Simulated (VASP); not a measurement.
A convergence study with VASP on InP (zinc blende): one setting is varied, all else stays as given below, so the limit is that of these other settings. The cell's lengths are 1 % over those of the tabulated start and one atom is moved, so it is off equilibrium.

```
InP
1.0
    0.00000     2.96435     2.96435
    2.96435     0.00000     2.96435
    2.96435     2.96435     0.00000
In P
1 1
Direct
  0.00000   0.00000   0.00000
  0.23978   0.26022   0.26022
```

These are PBE GGA, VASP's PBE PAW potentials (set 64) (plane waves; VASP) values and carry that method's errors. The tightest run used: 1000 eV cut-off, 9×9×9 Γ-centred mesh, Gaussian smearing of 0.050 eV, potentials In_d P.

Gaps are read on the run's mesh, which can miss a band edge.

```tsv
setting	E (eV/atom)	pressure (GPa)	gap on the mesh (eV)	plane waves
ENCUT = 150	-2.1266	-138.41	0.327	229
ENCUT = 200	-4.1268	-10.19	0.408	347
ENCUT = 250	-4.1929	0.67	0.416	489
ENCUT = 300	-4.1944	0.68	0.419	624
```

Problem. These are the cheaper rows. Estimate the results at ENCUT = 1000, and how far the last row shown lies from them.

Solution. 
| quantity | tightest run | last row shown is off by |
|---|---|---|
| E (eV/atom) | -4.1957 | 0.0013 |
| pressure (GPa) | 1.03 | -0.35 |
| gap on the mesh (eV) | 0.422 | -0.003 |

Left out are rungs that failed or repeat a setting and relaxations that didn't move; long series are thinned to 24 rows.

The compound is InP in the zinc blende structure. The cell was not relaxed at this level, it is distorted from the ideal structure.
